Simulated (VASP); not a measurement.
Calculation: PBE GGA + U (Dudarev), VASP's PBE PAW potentials (set 64) (plane waves; VASP).

VASP input:

KPOINTS:
```
Automatic mesh
0
Gamma
8 8 8
0 0 0
```

POSCAR:
```
Ni3Al
1
    3.6414000000     0.0000000000     0.0000000000
    0.0000000000     3.6414000000     0.0000000000
    0.0000000000     0.0000000000     3.6414000000
Al Ni
1 3
Direct
  0.0000000000   0.0000000000   0.0000000000
  0.0000000000   0.5000000000   0.5000000000
  0.5000000000   0.0000000000   0.5000000000
  0.5000000000   0.5000000000   0.0000000000
```

**INCAR**
```
ISMEAR = 1
ISIF = 2
SYSTEM = Ni3Al
LASPH = .TRUE.   # aspherical one-centre terms
ALGO = Normal   # blocked Davidson
LORBIT = 10
PREC = Accurate
GGA = PE
ENCUT = 400
LMAXMIX = 4   # l cut-off of mixed one-centre charges
LDAUPRINT = 1
SIGMA = 0.1
LDAU = .TRUE.
LDAUL = -1 2
MAGMOM = 0.0 0.5 0.5 0.5
EDIFF = 1E-6   # SCF stop (eV)
LDAUJ = 0 0
ISPIN = 2
LDAUTYPE = 2   # Dudarev
LDAUU = 0 4.0
LCHARG = .FALSE.
NELM = 100   # most electronic steps
LREAL = .FALSE.
LWAVE = .FALSE.
```

POTCAR, in this order: Al Ni (PBE.64 set). Program: vasp_std.

The run wrote:

File OUTCAR:
```
 ion  position               nearest neighbor table
   1  0.000  0.000  0.000-   2 2.57   3 2.57   4 2.57   2 2.57   3 2.57   2 2.57   4 2.57   2 2.57
                             3 2.57   4 2.57   3 2.57   4 2.57
   2  0.000  0.500  0.500-   1 2.57   3 2.57   4 2.57   1 2.57   4 2.57   1 2.57   3 2.57   1 2.57
                             3 2.57   4 2.57   4 2.57   3 2.57
   3  0.500  0.000  0.500-   1 2.57   2 2.57   4 2.57   1 2.57   4 2.57   2 2.57   4 2.57   4 2.57
                             1 2.57   2 2.57   1 2.57   2 2.57
   4  0.500  0.500  0.000-   1 2.57   2 2.57   3 2.57   2 2.57   3 2.57   1 2.57   3 2.57   3 2.57
                             1 2.57   2 2.57   2 2.57   1 2.57
  LATTYP: Found a simple cubic cell.
 ALAT       =     3.6414000000
 Subroutine PRICEL returns:
 Original cell was already a primitive cell.
 Subroutine GETGRP returns: Found 48 space group operations
The static configuration has the point symmetry O_h .
The dynamic configuration has the point symmetry O_h .
The overall configuration has the point symmetry O_h .
 Subroutine INISYM returns: Found 48 space group operations
 Subroutine IBZKPT returns following result:
 Found     35 irreducible k-points:

 Following reciprocal coordinates:
            Coordinates               Weight
  0.000000  0.000000  0.000000      1.000000
  0.125000  0.000000  0.000000      6.000000
...
```

OSZICAR:
```
       N       E                     dE             d eps       ncg     rms          rms(c)
DAV:   1     0.176452844730E+03    0.17645E+03   -0.12572E+04  2956   0.163E+03
DAV:   2    -0.731187762837E+01   -0.18376E+03   -0.17653E+03  2945   0.317E+02
DAV:   3    -0.159870451908E+02   -0.86752E+01   -0.82751E+01  3211   0.988E+01
DAV:   4    -0.161143098984E+02   -0.12726E+00   -0.12653E+00  3358   0.106E+01
DAV:   5    -0.161183134990E+02   -0.40036E-02   -0.40033E-02  3419   0.175E+00    0.145E+01
DAV:   6    -0.168404508695E+02   -0.72214E+00   -0.35100E+01  3263   0.979E+01    0.149E+01
DAV:   7    -0.142249014394E+02    0.26155E+01   -0.10554E+01  3271   0.554E+01    0.219E+00
DAV:   8    -0.142632976202E+02   -0.38396E-01   -0.30129E-01  3411   0.715E+00    0.186E+00
DAV:   9    -0.142670574914E+02   -0.37599E-02   -0.61470E-02  3944   0.386E+00    0.905E-01
DAV:  10    -0.142729039099E+02   -0.58464E-02   -0.18524E-02  3834   0.189E+00    0.376E-01
DAV:  11    -0.142764708432E+02   -0.35669E-02   -0.59952E-03  4200   0.121E+00    0.123E-01
DAV:  12    -0.142771368710E+02   -0.66603E-03   -0.14347E-03  3916   0.497E-01    0.626E-02
DAV:  13    -0.142773087848E+02   -0.17191E-03   -0.24778E-04  3440   0.206E-01    0.327E-02
DAV:  14    -0.142773351967E+02   -0.26412E-04   -0.61199E-05  3848   0.104E-01    0.136E-02
DAV:  15    -0.142773395763E+02   -0.43796E-05   -0.12454E-05  3240   0.467E-02    0.657E-03
DAV:  16    -0.142773408314E+02   -0.12551E-05   -0.38332E-06  2715   0.259E-02    0.340E-03
DAV:  17    -0.142773411213E+02   -0.28988E-06   -0.59129E-07  1648   0.938E-03
   1 F= -.14277341E+02 E0= -.14277903E+02  d E =0.168416E-02  mag=     1.0797
```

### OUTCAR
```
------------------------ aborting loop because EDIFF is reached ----------------------------------------
  FORCE on cell =-STRESS in cart. coord.  units (eV):
  Direction    XX          YY          ZZ          XY          YZ          ZX
  --------------------------------------------------------------------------------------
  Total       -4.3748814     -4.3748814     -4.3748814     -0.0000000     -0.0000000     -0.0000000
  in kB     -145.1682715   -145.1682715   -145.1682715     -0.0000000     -0.0000000     -0.0000000
  external PRESSURE =    -145.1682715 kB  Pullay stress =       0.0000000 kB
  volume of cell :       48.28
      direct lattice vectors                 reciprocal lattice vectors
     3.641400000  0.000000000  0.000000000     0.274619652  0.000000000  0.000000000
     0.000000000  3.641400000  0.000000000     0.000000000  0.274619652  0.000000000
     0.000000000  0.000000000  3.641400000     0.000000000  0.000000000  0.274619652
 POSITION                                       TOTAL-FORCE (eV/Angst)
 -----------------------------------------------------------------------------------
      0.00000      0.00000      0.00000         0.000000      0.000000      0.000000
      0.00000      1.82070      1.82070         0.000000      0.000000      0.000000
      1.82070      0.00000      1.82070         0.000000      0.000000      0.000000
      1.82070      1.82070      0.00000         0.000000      0.000000      0.000000
 -----------------------------------------------------------------------------------
    total drift:                                0.000000     -0.000000     -0.000000
  FREE ENERGIE OF THE ION-ELECTRON SYSTEM (eV)
  ---------------------------------------------------
  free  energy   TOTEN  =       -14.2773411213 eV

  energy  without entropy=      -14.2790252763  energy(sigma->0) =      -14.27790251

 total charge

# of ion       s       p       d       tot
------------------------------------------
    1        0.409   0.347   0.000   0.756
    2        0.449   0.426   8.514   9.388
    3        0.449   0.426   8.514   9.388
    4        0.449   0.426   8.514   9.388
--------------------------------------------------
tot          1.755   1.626  25.541  28.922

 magnetization (x)

# of ion       s       p       d       tot
------------------------------------------
    1       -0.002  -0.016   0.000  -0.018
    2       -0.013  -0.032   0.466   0.422
    3       -0.013  -0.032   0.466   0.422
    4       -0.013  -0.032   0.466   0.422
--------------------------------------------------
tot         -0.041  -0.110   1.398   1.247
```
(Selected blocks of OUTCAR.)

The compound is Ni3Al in the L1_2 structure. The cell was not relaxed at this level. The run is one of a series of settings (LDAU = .TRUE., LDAUJ = 0 0, LDAUL = -1 2, LDAUTYPE = 2, LDAUU = 0 4.0 against the base run), some of them coarse on purpose.
